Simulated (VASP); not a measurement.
Input:

```
CELL_PARAMETERS angstrom
      2.06047    -3.61002     0.00000
      2.06047     3.61002     0.00000
      0.00000     0.00000     5.90046
ATOMIC_POSITIONS crystal
  Mn 0.00000 0.00000 0.50000
  Mn 0.00000 0.00000 0.00000
  Sb 0.33333 0.66667 0.25000
  Sb 0.67695 0.34362 0.75000
```
Starting moments (μB, in the order of the record's atoms Mn Mn Sb Sb): 3.6 3.6 0.0 0.0.

Method: PBE GGA, VASP's PBE PAW potentials (set 64) (plane waves; VASP). Run with 400 eV cut-off, 7×7×4 Γ-centred mesh, first-order Methfessel-Paxton smearing of 0.10 eV, potentials Mn_pv Sb.

The moments were started parallel, and other spin orders were not tried in this run.

Which forces act on the atoms, in eV/Å?

```csv
atom,Fx,Fy,Fz
Mn1,0.108,0.005,-0.005
Mn2,0.108,0.005,0.005
Sb3,0.011,0.045,0.000
Sb4,-0.228,-0.055,0.000
```

Give the stress tensor in GPa (positive for a compressed cell).

```
-3.43   0.31   0.00
 0.31  -4.29   0.00
 0.00   0.00  -6.13
```
The pressure is its mean diagonal, -4.62 GPa.

The compound is MnSb in the NiAs type structure. The cell was not relaxed at this level, atoms are displaced from their ideal sites. The run is one of a series of settings (KPOINTS 7×7×4 Γ-centred mesh against the base run), some of them coarse on purpose.
